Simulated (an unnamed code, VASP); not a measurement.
**Two plane-wave programs on TePtSe**

Contents of INCAR:

```
SYSTEM = TePtSe
ALGO     = Normal         ! electronic algorithm
DIPOL    = 0.5 0.5 0.500
EDIFF    = 1E-6           ! SCF threshold, eV
ENCUT    = 520            ! plane-wave cutoff, eV
GGA      = PE             ! functional
IDIPOL   = 3            
ISIF     = 2              ! what is computed and relaxed
ISMEAR   = 0              ! smearing method
IVDW     = 12             ! dispersion correction
LASPH    = .True.         ! aspherical terms in the spheres
LCHARG   = .True.         ! write CHGCAR
LDIPOL   = .True.       
LELF     = .True.         ! ELF
LREAL    = .False.        ! projectors in reciprocal space
LVACPOTAV= .True.       
LVHAR    = .True.       
LWAVE    = .False.        ! write WAVECAR
NBANDS   = 18             ! bands
NELM     = 80             ! most SCF steps
PREC     = Accurate       ! precision mode
SIGMA    = 0.1            ! smearing width, eV
```

KPOINTS

```
k-points
0
Gamma
  6 6 1
  0 0 0
```

The input POSCAR:

```
TePtSe
1.0
    3.6133785600      0.0000000000      0.0000000000
   -1.8066892800      3.1292776265      0.0000000000
    0.0000000000      0.0000000000     32.0000000000
Pt Se Te
1 1 1
Direct
    0.0000000000      0.0000000000      0.5000000000
    0.3333333333      0.6666666667      0.5478863592
    0.6666666667      0.3333333333      0.4521136408
```

Input for the unnamed code:

```yaml
crystal:
  lattice:
    - [3.61337856, 0.0, 0.0]
    - [-1.80668928, 3.1292776265, 0.0]
    - [0.0, 0.0, 32.0]
  atoms:
    - { symbol: Pt, position: [0.0, 0.0, 0.5] }
    - { symbol: Se, position: [0.3333333333, 0.6666666667, 0.5478863592] }
    - { symbol: Te, position: [0.6666666667, 0.3333333333, 0.4521136408] }
  periodic: [true, true, false]
basis:
  ecutwfc: 420
kpoints:
  mp_grid: { grid: [6, 6, 1] }
hamiltonian:
  xc: pbe
  dispersion: d3bj
scf:
  occupations: { method: gaussian, width: 0.1 }
output:
  forces: true
  stress: true
  eigenvalues: true
```

The cell was built by a generator and needn't be a form met in nature.

Alike in both runs: task single point; functional PBE; dispersion D3(BJ); k mesh 6 × 6 × 1; occupations gaussian, width 0.1 eV; no spin polarisation.

```csv
,VASP,unnamed code
version,VASP 6.6.1,unnamed code
potentials or method,"VASP PAW PBE potentials, release 64 (Pt, Se, Te)","scalar-relativistic, plane waves, PAW"
plane-wave cutoff (eV),520,420
valence electrons in the cell,22,50
```

|  | VASP | unnamed code | unnamed code less VASP |
| --- | --- | --- | --- |
| gap on the k mesh at the Fermi level (eV) | 0.36 | 0.37 | +0.006 |
| least direct gap on the mesh (eV) | 1.01 | 1.01 | +0.004 |
| rms of the force components (eV/Å) | 0.511 | 0.520 | +0.0090 |

Atom by atom the forces differ by 0.014 eV/Å (rms over components). The two sets of potentials don't hold the same shells in valence.

Caveats: spin-orbit coupling is left out, which moves the levels of the heavy elements.

Time and hardware:

|  | unnamed code | VASP |
| --- | --- | --- |
| wall time | 6.5 s | not given |
| run on | 1 thread | 1 core |
| processor | Intel Xeon Platinum 8488C (Sapphire Rapids) | AMD EPYC 9R14 (Zen 4) |
| launch command | `dft run input.yaml --threads 1 --pin off --max-ram 3072MiB --backend cpu --events-out ev --progress --plain --runs-dir out` | `mpirun -np 1 vasp_std > vasp.out` |

Each time is that of a single run on a shared host, so it is rough. A run may also have computed things that aren't shown. The unnamed code was a development build.
